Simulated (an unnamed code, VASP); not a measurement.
# Mo (zigzag Mo chain) in two plane-wave programs, part 2 of 2

Wanted: the spread between two codes on one cell, functional and k mesh. Of the first pair: The structure shown is the start of the unnamed-code relaxation below; VASP solves that cell, so the two are compared at the walk's first step.

VASP 6.6.1 and the unnamed code.

So far: Starting point; the unnamed code: relaxation, r2SCAN.

## (3) VASP: single point, r2SCAN, start cell, pair 1

Level of this step: r2SCAN, zero-moment start; plane waves and PAW (Mo_sv) (VASP).

The same cell, functional, mesh and smearing now go to VASP, with its own data sets.

Lines of VASP's logs that name or quote its potential files are left out.

File INCAR:

```
SYSTEM = Mo
PREC = Accurate
ENCUT = 440
EDIFF = 1E-06
NELM = 200
ISMEAR = -1
SIGMA = 0.05
LREAL = .FALSE.
ALGO = Normal
METAGGA = R2SCAN
LASPH = .TRUE.
NBANDS = 21
ISPIN = 2
MAGMOM = 0 -0
LMAXMIX = 4
LORBIT = 11
LWAVE = .FALSE.
LCHARG = .FALSE.
ISIF = 2
GGA_COMPAT = .FALSE.
LMIXTAU = .TRUE.
KPAR = 2
```

File POSCAR:

```
Mo
1.0
    9.0000000000      0.0000000000      0.0000000000
    0.0000000000      7.5000000000      0.0000000000
    0.0000000000      0.0000000000      5.1670090000
Mo
2
Direct
    0.4236847778      0.5000000000      0.0000000000
    0.5763152222      0.5000000000      0.5000000968
```

File KPOINTS:

```
Automatic mesh
0
Gamma
1 1 16
0 0 0
```

Potentials, in the order of the species: Mo_sv (PBE family, release 64).

Started as:

```console
> mpirun -np 2 vasp_std
```

Numbers of over 12 decimals in the logs are rounded to 6 here.

Output:

```text
[banner, memory and clock lines left out]
running    2 mpi-ranks, on    1 nodes
 distrk:  each k-point on    1 cores,    2 groups
 distr:  one band on    1 cores,    1 groups

 POSCAR found type information on POSCAR Mo
 POSCAR found :  1 types and       2 ions
|                                                                             |
|               ----> ADVICE to this user running VASP <----                  |
|                                                                             |
|     You enforced a specific xc type in the INCAR file but a different       |
|     [... a line on the potential file left out ...]
|     I HOPE YOU KNOW WHAT YOU ARE DOING!                                     |
|                                                                             |

 LDA part: xc-table for (None), standard interpolation
 POSCAR, INCAR and KPOINTS ok, starting setup
 FFT: planning ... GRIDC
 FFT: planning ... GRID_SOFT
 FFT: planning ... GRID
 WAVECAR not read
 entering main loop
       N       E                     dE             d eps       ncg     rms          rms(c)
DAV:   1     0.114573383075E+03    0.11457E+03   -0.14312E+04  1052   0.858E+02
DAV:   2    -0.403637519265E+02   -0.15494E+03   -0.15128E+03  1094   0.219E+02
DAV:   3    -0.509796377587E+02   -0.10616E+02   -0.99464E+01   988   0.436E+01
DAV:   4    -0.514474933132E+02   -0.46786E+00   -0.43351E+00  1034   0.653E+00
DAV:   5    -0.514603686054E+02   -0.12875E-01   -0.12776E-01   899   0.104E+00    0.725E+00
DAV:   6    -0.425786238304E+02    0.88817E+01   -0.83971E+00   766   0.228E+01    0.239E+00
DAV:   7    -0.394208825957E+02    0.31577E+01   -0.53092E-01   766   0.544E+00    0.136E+00
DAV:   8    -0.401179731011E+02   -0.69709E+00   -0.12508E+00   857   0.588E+00    0.138E+00
DAV:   9    -0.387431436284E+02    0.13748E+01   -0.34014E-01   788   0.444E+00    0.473E-01
DAV:  10    -0.383825652212E+02    0.36058E+00   -0.27149E-01   825   0.353E+00    0.694E-01
DAV:  11    -0.384670984599E+02   -0.84533E-01   -0.57722E-02   844   0.924E-01    0.491E-01
DAV:  12    -0.384080297042E+02    0.59069E-01   -0.23741E-02   756   0.741E-01    0.603E-01
DAV:  13    -0.384543177161E+02   -0.46288E-01   -0.14931E-02   756   0.614E-01    0.661E-01
DAV:  14    -0.384538108052E+02    0.50691E-03   -0.13422E-03   766   0.265E-01    0.669E-01
[...]
DAV:  77    -0.384747080602E+02   -0.87292E-05   -0.11733E-05   612   0.284E-02    0.154E-02
DAV:  78    -0.384747204065E+02   -0.12346E-04   -0.24876E-05   612   0.364E-02    0.113E-02
DAV:  79    -0.384747246729E+02   -0.42664E-05   -0.22374E-05   612   0.400E-02    0.867E-03
DAV:  80    -0.384747426753E+02   -0.18002E-04   -0.12757E-05   612   0.311E-02    0.661E-03
DAV:  81    -0.384747704700E+02   -0.27795E-04   -0.18130E-05   684   0.380E-02    0.541E-03
DAV:  82    -0.384747671233E+02    0.33468E-05   -0.12059E-05   684   0.299E-02    0.346E-03
DAV:  83    -0.384747744740E+02   -0.73507E-05   -0.36746E-06   612   0.149E-02    0.182E-03
DAV:  84    -0.384747748928E+02   -0.41875E-06   -0.75441E-07   561   0.662E-03
   1 F= -.38474775E+02 E0= -.38420272E+02  d E =-.109007E+00  mag=     0.0001
```

Parts of OUTCAR (step 3):

```text
ion  position               nearest neighbor table
   1  0.424  0.500  0.000-   2 2.93   2 2.93
   2  0.576  0.500  0.500-   1 2.93   1 2.93

  LATTYP: Found a simple orthorhombic cell.
 ALAT       =     5.1670090000
 B/A-ratio  =     1.4515167285
 C/A-ratio  =     1.7418200742

 Subroutine GETGRP returns: Found  8 space group operations
 (whereof  4 operations were pure point group operations)

The static configuration has the point symmetry C_2v.
 The point group associated with its full space group is D_2h.

 Found      9 irreducible k-points:

   k-points           NKPTS =      9   k-points in BZ     NKDIM =      9   number of bands    NBANDS=     21

   dimension x,y,z NGX =    64 NGY =   54 NGZ =   36
   dimension x,y,z NGXF=   128 NGYF=  108 NGZF=   72

   ENCUT  =  440.0 eV  32.34 Ry    5.69 a.u.  15.39 12.83  8.84*2*pi/ulx,y,z

   NELECT =      28.0000    total number of electrons

 k-points in reciprocal lattice and weights: Automatic mesh
   0.00000000  0.00000000  0.00000000       0.062
   0.00000000  0.00000000  0.06250000       0.125
   0.00000000  0.00000000  0.12500000       0.125
   0.00000000  0.00000000  0.18750000       0.125
   0.00000000  0.00000000  0.25000000       0.125
   0.00000000  0.00000000  0.31250000       0.125
   0.00000000  0.00000000  0.37500000       0.125
   0.00000000  0.00000000  0.43750000       0.125
   0.00000000  0.00000000  0.50000000       0.062

 average (electrostatic) potential at core
       1 -89.2952       2 -89.2952

 E-fermi :  -2.5084

 spin component 1
 k-point     1 :       0.0000    0.0000    0.0000
  band No.  band energies     occupation
    ...
     11      -3.0915      0.99999
     12      -3.0283      0.99997
     13      -2.8599      0.99912
     14      -2.6391      0.93167
     15      -2.5127      0.52158
     16      -1.9468      0.00001
     17      -1.8929      0.00000
     18      -1.7973      0.00000
     19      -1.2547      0.00000
     20      -0.8400      0.00000
    ...

 k-point     2 :       0.0000    0.0000    0.0625
  band No.  band energies     occupation
    ...
     10      -3.3251      1.00000
     11      -3.2312      1.00000
     12      -2.8844      0.99946
     13      -2.8548      0.99902
     14      -2.6544      0.94878
     15      -2.4937      0.42704
     16      -2.1161      0.00039
     17      -1.8028      0.00000
     18      -1.7221      0.00000
     19      -1.2804      0.00000
    ...

 k-point     3 :       0.0000    0.0000    0.1250
  band No.  band energies     occupation
    ...
     10      -3.3834      1.00000
     11      -3.3358      1.00000
     12      -2.8417      0.99873
     13      -2.7232      0.98655
     14      -2.6988      0.97826
     15      -2.4402      0.20352
     16      -2.2956      0.01397
     17      -1.8199      0.00000
     18      -1.5353      0.00000
     19      -1.3449      0.00000
    ...

 k-point     4 :       0.0000    0.0000    0.1875
  band No.  band energies     occupation
    ...
     10      -3.5146      1.00000
     11      -3.3459      1.00000
     12      -2.8292      0.99837
     13      -2.7675      0.99441
     14      -2.5869      0.82784
     15      -2.4426      0.21137
     16      -2.3606      0.04938
     17      -1.8501      0.00000
     18      -1.4255      0.00000
     19      -1.3638      0.00000
    ...

 k-point     5 :       0.0000    0.0000    0.2500
  band No.  band energies     occupation
    ...
     10      -3.6202      1.00000
     11      -3.3482      1.00000
     12      -2.8532      0.99899
     13      -2.8352      0.99855
     14      -2.5268      0.59093
     15      -2.4909      0.41332
     16      -2.2642      0.00750
     17      -1.8971      0.00000
     18      -1.5086      0.00000
     19      -1.2134      0.00000
    ...

 k-point     6 :       0.0000    0.0000    0.3125
  band No.  band energies     occupation
    ...
     10      -3.6989      1.00000
     11      -3.3377      1.00000
     12      -2.9475      0.99985
     13      -2.8582      0.99909
     14      -2.5329      0.61994
     15      -2.4448      0.21879
     16      -2.1593      0.00093
     17      -1.9683      0.00002
     18      -1.5906      0.00000
     19      -1.0863      0.00000
    ...

  Total       -3.2926347     -0.6166675    -20.3559458      0.0000000      0.0000000      0.0000000
  in kB      -15.1255488     -2.8328179    -93.5101764      0.0000000      0.0000000      0.0000000
  external PRESSURE =     -37.1561810 kB  Pullay stress =       0.0000000 kB

  energy-cutoff  :      440.00
  volume of cell :      348.77
      direct lattice vectors                 reciprocal lattice vectors
     9.000000000  0.000000000  0.000000000     0.111111111  0.000000000  0.000000000
     0.000000000  7.500000000  0.000000000     0.000000000  0.133333333  0.000000000
     0.000000000  0.000000000  5.167009000     0.000000000  0.000000000  0.193535564

 POSITION                                       TOTAL-FORCE (eV/Angst)
 -----------------------------------------------------------------------------------
      3.81316      3.75000      0.00000         2.161809      0.000000      0.000000
      5.18684      3.75000      2.58351        -2.161809      0.000000      0.000000
 -----------------------------------------------------------------------------------
    total drift:                                0.000636     -0.000000     -0.000977

  FREE ENERGIE OF THE ION-ELECTRON SYSTEM (eV)
  ---------------------------------------------------
  free  energy   TOTEN  =       -38.4747748928 eV

  energy  without entropy=      -38.3657683700  energy(sigma->0) =      -38.42027163

 total charge
# of ion       s       p       d       tot
------------------------------------------
    1        2.289   5.974   3.772  12.036
    2        2.289   5.974   3.772  12.036
--------------------------------------------------
tot          4.579  11.949   7.544  24.071

 magnetization (x)
# of ion       s       p       d       tot
------------------------------------------
    1        0.000   0.000  -0.000  -0.000
    2        0.000   0.000  -0.000  -0.000
--------------------------------------------------
tot          0.000   0.000  -0.000  -0.000

[... 6 further parts left out ...]
```

## (4) Side by side

Known differences besides the potentials themselves: VASP keeps PBE cores, the unnamed code makes them for the functional; the cutoff is 500 eV in the unnamed code and 440 eV in VASP. Total energies have different zeros and are not compared.

Forces (eV/Å; atoms numbered as in POSCAR):

```csv
atom,"unnamed code x, y, z","VASP x, y, z"
Mo1,"0.842, 0.000, 0.000","2.162, 0.000, 0.000"
Mo2,"-0.842, 0.000, 0.000","-2.162, 0.000, 0.000"
```

The forces differ by 762 meV/Å r.m.s., which is 61.1 % of the r.m.s. force of 1.248 eV/Å (both taken over all components). Moments aren't recorded for both runs of this pair, so they may hold unlike magnetic states.

## (5) the unnamed code: relaxation, r2SCAN

This run makes the geometry at which the two programs are then compared. The cell compared in this pair holds 208.74 Å³, against 348.77 Å³ for the pair before.

The structure compared here is the end of the unnamed-code relaxation.

This is the run of step 2 again, met here at its other cell.

## (6) VASP: single point, r2SCAN, cell relaxed in part, pair 2

The same cell, functional, mesh and smearing now go to VASP, with its own data sets.

Changes to INCAR since step 3:

```diff
@@ -2,3 +2,3 @@
 PREC = Accurate
-ENCUT = 440
+ENCUT = 550
 EDIFF = 1E-06
```

File POSCAR:

```
Mo
1.0
    9.0000000000      0.0000000000      0.0000000000
    0.0000000000      7.5000000000      0.0000000000
    0.0000000000      0.0000000000      3.0923918568
Mo
2
Direct
    0.4133816922      0.5000000000      0.0000000000
    0.5866183078      0.5000000000      0.5000000000
```

KPOINTS is that of step 3.

Started as:

```console
> mpirun -np 2 vasp_std
```

Output:

```text
[banner, memory and clock lines left out]
running    2 mpi-ranks, on    1 nodes
[...]
[... a notice as in an earlier step ...]

 LDA part: xc-table for (None), standard interpolation
 POSCAR, INCAR and KPOINTS ok, starting setup
[...]
entering main loop
       N       E                     dE             d eps       ncg     rms          rms(c)
DAV:   1     0.156297873740E+03    0.15630E+03   -0.16772E+04  1052   0.110E+03
DAV:   2    -0.503819523634E+02   -0.20668E+03   -0.19871E+03  1023   0.284E+02
DAV:   3    -0.593602667713E+02   -0.89783E+01   -0.87025E+01   932   0.501E+01
DAV:   4    -0.595313988024E+02   -0.17113E+00   -0.17021E+00   899   0.618E+00
[...]
DAV:  47    -0.457379305185E+02   -0.97856E-05   -0.36168E-06   612   0.136E-02    0.636E-04
DAV:  48    -0.457379389472E+02   -0.84287E-05   -0.14582E-06   617   0.810E-03    0.517E-04
DAV:  49    -0.457379397224E+02   -0.77521E-06   -0.34570E-07   684   0.421E-03
   1 F= -.45737940E+02 E0= -.45735221E+02  d E =-.543814E-02  mag=    -0.0000
```

Parts of OUTCAR (step 6):

```text
  Total        0.5402447     -0.5312807      0.6891840      0.0000000      0.0000000      0.0000000
  in kB        4.1467020     -4.0778976      5.2899003      0.0000000      0.0000000      0.0000000
  external PRESSURE =       1.7862349 kB  Pullay stress =       0.0000000 kB

 POSITION                                       TOTAL-FORCE (eV/Angst)
 -----------------------------------------------------------------------------------
      3.72044      3.75000      0.00000        -0.484824      0.000000      0.000000
      5.27956      3.75000      1.54620         0.484824      0.000000      0.000000
 -----------------------------------------------------------------------------------
    total drift:                                0.000000      0.000000      0.000000

  FREE ENERGIE OF THE ION-ELECTRON SYSTEM (eV)
  ---------------------------------------------------
  free  energy   TOTEN  =       -45.7379397224 eV

  energy  without entropy=      -45.7325015840  energy(sigma->0) =      -45.73522065

 magnetization (x)
# of ion       s       p       d       tot
------------------------------------------
    1        0.000   0.000   0.000   0.000
    2        0.000   0.000   0.000   0.000
--------------------------------------------------
tot          0.000   0.000   0.000   0.000

[... 1 part as in an earlier step ...]

[... 2 further parts left out ...]
[key lines of the parts left out:]
E-fermi :  -0.7758
```

## (7) Side by side

What differs besides the data sets and the points named for the pairs above, as far as they apply: the cutoff is 500 eV in the unnamed code and 550 eV in VASP; the unnamed code's pressure holds a Pulay correction, VASP's none. Total energies have different zeros and are not compared.

Compared:

```csv
quantity,unnamed code,VASP,difference
pressure (GPa),-0.19,0.18,-0.37
```

Forces (eV/Å; atoms numbered as in POSCAR):

```csv
atom,"unnamed code x, y, z","VASP x, y, z"
Mo1,"0.002, 0.000, 0.000","-0.485, 0.000, 0.000"
Mo2,"-0.002, 0.000, 0.000","0.485, 0.000, 0.000"
```

The forces differ by 281 meV/Å r.m.s., where the r.m.s. force is 0.001 eV/Å in the unnamed code and 0.280 eV/Å in VASP: the atoms lie near their places of rest in the unnamed code, so a percentage would say little (all taken over all components).

## (8) What came out

| Quantity | Value |
| --- | --- |
| r.m.s. force difference (single point, r2SCAN, start cell, pair 1) | 61 % of the r.m.s. force |
| r.m.s. force difference (single point, r2SCAN, cell relaxed in part, pair 2) | 100 % of the r.m.s. force |

In words: The r.m.s. force difference is 100 % of the r.m.s. force (single point, r2SCAN, cell relaxed in part, pair 2), beyond the 3 % picked in this series as the mark of a large difference. What causes the difference of the single point, r2SCAN, start cell, pair 1 pair stays open here. What causes the difference of the single point, r2SCAN, cell relaxed in part, pair 2 pair stays open here. How closely two codes agree says nothing of how well the functional describes the real material.

[Lines on the potential files, build, host, timing and source positions are cut from VASP's logs without a mark.]

[Logs are printed without paths, hosts, clocks, repeated set-up lines and the standing remarks that a program may print on its own settings, such as how far it seeks lower states.]

[Hosts, paths, dates, database ids (printed as entryN), source tags and the programs' standing remarks are cut or masked in the printed files.]

[VASP runs that did not converge can be left out without a line of their own.]
